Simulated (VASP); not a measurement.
The cell holds one TiSe₂ (1T layered) monolayer, with vacuum along c. It is the undistorted 1×1 cell, which leaves out the 2×2 charge-density wave that forms on cooling.

Input:

```
CELL_PARAMETERS angstrom
      3.46153     0.00000     0.00000
     -1.73076     2.99777     0.00000
      0.00000     0.00000    18.99269
ATOMIC_POSITIONS crystal
  Se 0.66667 0.33333 0.41813
  Se 0.33333 0.66667 0.58187
  Ti 0.00000 0.00000 0.50000
```

Calculation: PBEsol GGA, VASP's PBE PAW potentials (set 64) (plane waves; VASP 6.6.1). Run with 400 eV cut-off, 18×18×1 Γ-centred mesh, first-order Methfessel-Paxton smearing of 0.10 eV, potentials Se Ti_sv.

Q: Predict its energy to cut it from the bulk, per area, work function, band gap (on the k-mesh).

A: 
```json
{
 "energy_to_cut_it_from_the_bulk_per_area": "8.4 meV/Å²",
 "work_function": "5.30 eV",
 "band gap (on the k-mesh)": "none (metal, semimetal or under 0.01 eV)"
}
```

The cell is a sheet with vacuum, built from TiSe2 (1T layered). PBEsol has no dispersion term, so the energy to cut the sheet from the bulk lacks the long-range van der Waals attraction between layers and is only a rough value.
